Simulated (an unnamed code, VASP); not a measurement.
# Zr23Si7O60 (glassy 77ZrO2-23SiO2 (mol %)) in two plane-wave programs, part 3 of 3

Wanted: the spread between two codes on one cell, functional and k mesh. The cell is taken from a series of runs on this material, whose earlier steps may have relaxed, scaled, displaced or heated it; both programs get it as it stands.

VASP 6.6.1 and the unnamed code.

So far. Step 2 (VASP: single point, PBE, pair 1): The run ends at a pressure of 2.84 GPa, with forces up to 7.3 eV/Å. Step 3 (unnamed code: single point, PBE, pair 1): The run ends at a pressure of 2.78 GPa, with forces up to 7.2 eV/Å.

### 5. VASP: single point, PBE, pair 2

Level of this step: PBE; plane waves and PAW (Zr_sv, Si, O) (VASP).

A single point takes one fixed geometry, so differences don't come from the geometry; what else differs is listed under the comparison.

Input file INCAR:

```
SYSTEM = Zr23Si7O60
PREC = Accurate
ENCUT = 600
EDIFF = 1E-06
NELM = 120
ISMEAR = -1
SIGMA = 0.05
LREAL = Auto
ALGO = Normal
GGA = PE
NBANDS = 400
LASPH = .TRUE.
LORBIT = 11
LWAVE = .FALSE.
LCHARG = .FALSE.
ISIF = 2
GGA_COMPAT = .FALSE.
EFERMI = MIDGAP
NCORE = 2
```

Input file POSCAR:

```
Zr23Si7O60
1.0
   10.5509100000      0.0000000000      0.0000000000
    0.0000000000     10.5509100000      0.0000000000
    0.0000000000      0.0000000000     10.5509100000
Zr Si O
23 7 60
Direct
    0.1252200000      0.6620000000      0.1825900000
    0.9743100000      0.2036100000      0.3158400000
    0.2272600000      0.5156800000      0.4938400000
    0.4307000000      0.6549100000      0.2887800000
    0.0817200000      0.9890700000      0.1108500000
    0.6354100000      0.5977500000      0.5211100000
    0.3767700000      0.6154600000      0.7552700000
    0.9378300000      0.3594000000      0.6237700000
    0.9279500000      0.6987100000      0.6217700000
    0.9268100000      0.7509000000      0.9684400000
    0.6521700000      0.8353600000      0.7525900000
    0.3486500000      0.4116100000      0.0549100000
    0.3946100000      0.8456600000      0.0014500000
    0.4311500000      0.9265500000      0.5170500000
    0.7886800000      0.0388200000      0.5437200000
    0.1717900000      0.8471900000      0.7122800000
    0.8029000000      0.6052900000      0.2780400000
    0.4611600000      0.1019900000      0.7400600000
    0.0549300000      0.3956000000      0.0535500000
    0.6055200000      0.6125100000      0.9893700000
    0.9653200000      0.1544700000      0.8291700000
    0.7691100000      0.3493400000      0.0366200000
    0.6484200000      0.8592800000      0.2416600000
    0.4047500000      0.2362200000      0.4344700000
    0.2296600000      0.3236300000      0.7731800000
    0.0949300000      0.9175200000      0.4266100000
    0.6349400000      0.4131300000      0.7451100000
    0.6880400000      0.2973500000      0.3480100000
    0.3001200000      0.1210500000      0.1887500000
    0.7996200000      0.0331100000      0.0595900000
    0.7373600000      0.6524200000      0.6759200000
    0.9763500000      0.0252100000      0.4436800000
    0.0232300000      0.3187200000      0.4660100000
    0.8005800000      0.1544700000      0.9702200000
    0.6207300000      0.0085300000      0.6639700000
    0.8792500000      0.1677300000      0.6712800000
    0.3079000000      0.7024600000      0.1135000000
    0.5219200000      0.7334600000      0.8416400000
    0.4498000000      0.5670800000      0.4447700000
    0.9340100000      0.3275700000      0.1729600000
    0.4205400000      0.1425000000      0.5555700000
    0.2978600000      0.9989300000      0.1142900000
    0.6149800000      0.6802200000      0.3148000000
    0.3991400000      0.1385800000      0.3167300000
    0.0125500000      0.7388900000      0.7981000000
    0.0051700000      0.5840500000      0.0312600000
    0.2676000000      0.6753800000      0.6277400000
    0.8180800000      0.7736000000      0.1787200000
    0.0224800000      0.5340900000      0.5962200000
    0.5491500000      0.7789000000      0.5926400000
    0.4441500000      0.5059300000      0.9190400000
    0.0826600000      0.2812100000      0.7321500000
    0.6736400000      0.4435200000      0.8812300000
    0.8980300000      0.9617200000      0.9938800000
    0.1987400000      0.3871700000      0.9208800000
    0.8272200000      0.8911700000      0.6544800000
    0.5011700000      0.9871500000      0.9029300000
    0.5397400000      0.7682300000      0.1045300000
    0.3124400000      0.3334100000      0.4558800000
    0.7276100000      0.4553000000      0.3863900000
    0.3216100000      0.2302900000      0.7896800000
    0.7513900000      0.4059600000      0.6600600000
    0.9900700000      0.5810300000      0.2944700000
    0.0851100000      0.1759500000      0.0004900000
    0.3566600000      0.2424500000      0.1128500000
    0.0854400000      0.8089600000      0.0499400000
    0.1543600000      0.1242900000      0.2484200000
    0.2018700000      0.4633500000      0.1526500000
    0.6636200000      0.9670800000      0.4103000000
    0.4893800000      0.5093500000      0.1465500000
    0.2428700000      0.6383800000      0.3425600000
    0.0847000000      0.8766700000      0.2796500000
    0.2677800000      0.4488600000      0.6996000000
    0.8026600000      0.2147000000      0.4143900000
    0.6696400000      0.0058300000      0.1069400000
    0.7428100000      0.7460400000      0.9098800000
    0.9090900000      0.0749800000      0.1893600000
    0.7519300000      0.5388200000      0.1047000000
    0.5730400000      0.2738400000      0.7572100000
    0.6844900000      0.2911100000      0.1957200000
    0.0540000000      0.8308800000      0.5444100000
    0.8079400000      0.6841400000      0.4507900000
    0.5393600000      0.2961100000      0.4224300000
    0.4517800000      0.8512600000      0.3285000000
    0.2863800000      0.7519500000      0.8562900000
    0.9163600000      0.3555300000      0.9052800000
    0.2454900000      0.9512700000      0.4718100000
    0.5365300000      0.4982500000      0.6790800000
    0.3597900000      0.9286700000      0.6820700000
    0.0894700000      0.0061000000      0.7870000000
```

Input file KPOINTS:

```
Automatic mesh
0
Gamma
1 1 1
0 0 0
```

Potentials, in the order of the species: Zr_sv, Si and O (PBE family, release 64).

The run is started by

```sh
> mpirun -np 8 vasp_gam
```

Numbers of over 12 decimals in the logs are rounded to 6 here.

Log:

```text
[... set-up lines as in an earlier step ...]
 entering main loop
       N       E                     dE             d eps       ncg     rms          rms(c)
DAV:   1     0.933078989024E+04    0.93308E+04   -0.44883E+05   800   0.195E+03
DAV:   2    -0.483205623239E+01   -0.93356E+04   -0.90031E+04   952   0.533E+02
DAV:   3    -0.912148955929E+03   -0.90732E+03   -0.90232E+03   976   0.167E+02
DAV:   4    -0.967775695614E+03   -0.55627E+02   -0.55541E+02  1360   0.345E+01
[...]
DAV:  16    -0.800732087946E+03   -0.14189E-04   -0.27986E-05   968   0.958E-03    0.981E-03
DAV:  17    -0.800732093404E+03   -0.54588E-05   -0.10342E-05   832   0.640E-03    0.482E-03
DAV:  18    -0.800732094312E+03   -0.90801E-06   -0.25555E-06   672   0.370E-03
   1 F= -.80073209E+03 E0= -.80073209E+03  d E =-.137518E-09
```

OUTCAR, selected parts (step 5):

```text
  FREE ENERGIE OF THE ION-ELECTRON SYSTEM (eV)
  ---------------------------------------------------
  free  energy   TOTEN  =      -800.7320943124 eV

  energy  without entropy=     -800.7320943123  energy(sigma->0) =     -800.73209431
```

The run ends at a pressure of 5.38 GPa, with forces up to 13 eV/Å.

### 6. The unnamed code: single point, PBE, pair 2

The same cell, functional, mesh and smearing now go to the unnamed code, which takes its cutoff from its data sets.

The cell is taken from a series of runs on this material, whose earlier steps may have relaxed, scaled, displaced or heated it; both programs get it as it stands.

Input file input.yaml:

```yaml
crystal:
  lattice:
    - [10.55091, 0.0, 0.0]
    - [0.0, 10.55091, 0.0]
    - [0.0, 0.0, 10.55091]
  atoms:
    - { symbol: Zr, position: [0.12522, 0.662, 0.18259] }
    - { symbol: Zr, position: [0.97431, 0.20361, 0.31584] }
    - { symbol: Zr, position: [0.22726, 0.51568, 0.49384] }
    - { symbol: Zr, position: [0.4307, 0.65491, 0.28878] }
    - { symbol: Zr, position: [0.08172, 0.98907, 0.11085] }
    - { symbol: Zr, position: [0.63541, 0.59775, 0.52111] }
    - { symbol: Zr, position: [0.37677, 0.61546, 0.75527] }
    - { symbol: Zr, position: [0.93783, 0.3594, 0.62377] }
    - { symbol: Zr, position: [0.92795, 0.69871, 0.62177] }
    - { symbol: Zr, position: [0.92681, 0.7509, 0.96844] }
    - { symbol: Zr, position: [0.65217, 0.83536, 0.75259] }
    - { symbol: Zr, position: [0.34865, 0.41161, 0.05491] }
    - { symbol: Zr, position: [0.39461, 0.84566, 0.00145] }
    - { symbol: Zr, position: [0.43115, 0.92655, 0.51705] }
    - { symbol: Zr, position: [0.78868, 0.03882, 0.54372] }
    - { symbol: Zr, position: [0.17179, 0.84719, 0.71228] }
    - { symbol: Zr, position: [0.8029, 0.60529, 0.27804] }
    - { symbol: Zr, position: [0.46116, 0.10199, 0.74006] }
    - { symbol: Zr, position: [0.05493, 0.3956, 0.05355] }
    - { symbol: Zr, position: [0.60552, 0.61251, 0.98937] }
    - { symbol: Zr, position: [0.96532, 0.15447, 0.82917] }
    - { symbol: Zr, position: [0.76911, 0.34934, 0.03662] }
    - { symbol: Zr, position: [0.64842, 0.85928, 0.24166] }
    - { symbol: Si, position: [0.40475, 0.23622, 0.43447] }
    - { symbol: Si, position: [0.22966, 0.32363, 0.77318] }
    - { symbol: Si, position: [0.09493, 0.91752, 0.42661] }
    - { symbol: Si, position: [0.63494, 0.41313, 0.74511] }
    - { symbol: Si, position: [0.68804, 0.29735, 0.34801] }
    - { symbol: Si, position: [0.30012, 0.12105, 0.18875] }
    - { symbol: Si, position: [0.79962, 0.03311, 0.05959] }
    - { symbol: O, position: [0.73736, 0.65242, 0.67592] }
    - { symbol: O, position: [0.97635, 0.02521, 0.44368] }
    - { symbol: O, position: [0.02323, 0.31872, 0.46601] }
    - { symbol: O, position: [0.80058, 0.15447, 0.97022] }
    - { symbol: O, position: [0.62073, 0.00853, 0.66397] }
    - { symbol: O, position: [0.87925, 0.16773, 0.67128] }
    - { symbol: O, position: [0.3079, 0.70246, 0.1135] }
    - { symbol: O, position: [0.52192, 0.73346, 0.84164] }
    - { symbol: O, position: [0.4498, 0.56708, 0.44477] }
    - { symbol: O, position: [0.93401, 0.32757, 0.17296] }
    - { symbol: O, position: [0.42054, 0.1425, 0.55557] }
    - { symbol: O, position: [0.29786, 0.99893, 0.11429] }
    - { symbol: O, position: [0.61498, 0.68022, 0.3148] }
    - { symbol: O, position: [0.39914, 0.13858, 0.31673] }
    - { symbol: O, position: [0.01255, 0.73889, 0.7981] }
    - { symbol: O, position: [0.00517, 0.58405, 0.03126] }
    - { symbol: O, position: [0.2676, 0.67538, 0.62774] }
    - { symbol: O, position: [0.81808, 0.7736, 0.17872] }
    - { symbol: O, position: [0.02248, 0.53409, 0.59622] }
    - { symbol: O, position: [0.54915, 0.7789, 0.59264] }
    - { symbol: O, position: [0.44415, 0.50593, 0.91904] }
    - { symbol: O, position: [0.08266, 0.28121, 0.73215] }
    - { symbol: O, position: [0.67364, 0.44352, 0.88123] }
    - { symbol: O, position: [0.89803, 0.96172, 0.99388] }
    - { symbol: O, position: [0.19874, 0.38717, 0.92088] }
    - { symbol: O, position: [0.82722, 0.89117, 0.65448] }
    - { symbol: O, position: [0.50117, 0.98715, 0.90293] }
    - { symbol: O, position: [0.53974, 0.76823, 0.10453] }
    - { symbol: O, position: [0.31244, 0.33341, 0.45588] }
    - { symbol: O, position: [0.72761, 0.4553, 0.38639] }
    - { symbol: O, position: [0.32161, 0.23029, 0.78968] }
    - { symbol: O, position: [0.75139, 0.40596, 0.66006] }
    - { symbol: O, position: [0.99007, 0.58103, 0.29447] }
    - { symbol: O, position: [0.08511, 0.17595, 0.00049] }
    - { symbol: O, position: [0.35666, 0.24245, 0.11285] }
    - { symbol: O, position: [0.08544, 0.80896, 0.04994] }
    - { symbol: O, position: [0.15436, 0.12429, 0.24842] }
    - { symbol: O, position: [0.20187, 0.46335, 0.15265] }
    - { symbol: O, position: [0.66362, 0.96708, 0.4103] }
    - { symbol: O, position: [0.48938, 0.50935, 0.14655] }
    - { symbol: O, position: [0.24287, 0.63838, 0.34256] }
    - { symbol: O, position: [0.0847, 0.87667, 0.27965] }
    - { symbol: O, position: [0.26778, 0.44886, 0.6996] }
    - { symbol: O, position: [0.80266, 0.2147, 0.41439] }
    - { symbol: O, position: [0.66964, 0.00583, 0.10694] }
    - { symbol: O, position: [0.74281, 0.74604, 0.90988] }
    - { symbol: O, position: [0.90909, 0.07498, 0.18936] }
    - { symbol: O, position: [0.75193, 0.53882, 0.1047] }
    - { symbol: O, position: [0.57304, 0.27384, 0.75721] }
    - { symbol: O, position: [0.68449, 0.29111, 0.19572] }
    - { symbol: O, position: [0.054, 0.83088, 0.54441] }
    - { symbol: O, position: [0.80794, 0.68414, 0.45079] }
    - { symbol: O, position: [0.53936, 0.29611, 0.42243] }
    - { symbol: O, position: [0.45178, 0.85126, 0.3285] }
    - { symbol: O, position: [0.28638, 0.75195, 0.85629] }
    - { symbol: O, position: [0.91636, 0.35553, 0.90528] }
    - { symbol: O, position: [0.24549, 0.95127, 0.47181] }
    - { symbol: O, position: [0.53653, 0.49825, 0.67908] }
    - { symbol: O, position: [0.35979, 0.92867, 0.68207] }
    - { symbol: O, position: [0.08947, 0.0061, 0.787] }
kpoints:
  mp_grid: { grid: [1, 1, 1] }
hamiltonian:
  xc: pbe
scf:
  occupations: { method: fermi_dirac, width: 0.05 }
output:
  forces: true
  eigenvalues: true
  populations: true
  stress: true
```

The run is started by

```sh
> dft run input.yaml --threads 4 --pin off --max-ram 8192MiB --backend cpu --events-out ev --progress --plain --runs-dir out
```

Log:

```text
[...]
Crystal: 90 atoms, lattice volume = 1174.545 Å³
Basis set: ecut = 420 eV, 22983 PW (Γ), exchange–correlation on 144×144×144 points (8 copies of the dense FFT grid, shifted against one another)
Bands: 422, of which v1, the nominal top of the filled ones, is band 332 counted from 1 (331 counted from 0)
Symmetry: 1 space group operations
[...]
k-points: 1
[...]
--- Löwdin populations: 90 sites ---
  site symbol       q [e]
     0     Zr     10.5669
     1     Zr     10.4639
     2     Zr     10.3459
     3     Zr     10.6222
     4     Zr     10.5070
     5     Zr     10.4982
     6     Zr     10.5175
     7     Zr     10.4940
[...]
86      O      6.7268
    87      O      6.7593
    88      O      6.6286
    89      O      6.6708
  spilling = 0.006069 (of n_electrons = 664.000000)
[key lines of the parts left out:]
SCF converged after 10 iterations
Free energy (F): -134844.096037 eV
Fermi energy:    9.332759 eV
P = ⅓ Tr σ = 5.3226 GPa (53.226 kbar)
```

Elapsed: 24 s, on 4 threads of Arm Neoverse V1, shared host; peak memory 1.6 GiB.

The run ends at a pressure of 5.32 GPa, with forces up to 13 eV/Å.

### 7. Differences

The two programs side by side:

```csv
quantity,unnamed code,VASP,difference
pressure (GPa),5.32,5.38,-0.05
gap on the k mesh (eV),2.448,2.447,+0.001
```

Forces on 7 of the 90 atoms, those with the largest forces and the largest differences (eV/Å; atoms numbered as in POSCAR):

```
atom        unnamed x, y, z           VASP x, y, z
Si24  5.364, -6.951, -1.149  5.264, -6.867, -1.103
Si25   -9.206, 8.279, 1.308   -9.046, 8.071, 1.372
Si29    2.540, 5.461, 4.790    2.570, 5.458, 4.807
Si30   -0.253, 6.281, 4.334   -0.201, 6.271, 4.346
 O54  6.787, -6.983, -4.880  6.794, -7.006, -4.880
 O59   -8.445, 8.672, 1.298   -8.399, 8.630, 1.282
 O61   8.265, -9.808, 1.254   8.118, -9.666, 1.210
```

The forces differ by 35 meV/Å r.m.s., which is 1.5 % of the r.m.s. force of 2.329 eV/Å (both taken over all components). A gap on the mesh is an upper bound, since the band edges may lie between its points.

### 8. What came out

| Property | Result |
| --- | --- |
| r.m.s. force difference (single point, PBE, pair 1) | 1.6 % of the r.m.s. force |
| r.m.s. force difference (single point, PBE, pair 2) | 1.5 % of the r.m.s. force |

What this shows: The r.m.s. force difference is 1.6 % of the r.m.s. force (single point, PBE, pair 1), within the 3 % picked in this series as the mark of a large difference. Such differences can come from data sets, numerical settings and the points named under the comparisons, not from the functional's error against experiment.

[Lines on the potential files, build, host, timing and source positions are cut from VASP's logs without a mark.]

[Logs are printed without paths, hosts, clocks, repeated set-up lines and the standing remarks that a program may print on its own settings, such as how far it seeks lower states.]

[Hosts, paths, dates, database ids (printed as entryN), source tags and the programs' standing remarks are cut or masked in the printed files.]

[VASP runs that did not converge can be left out without a line of their own.]
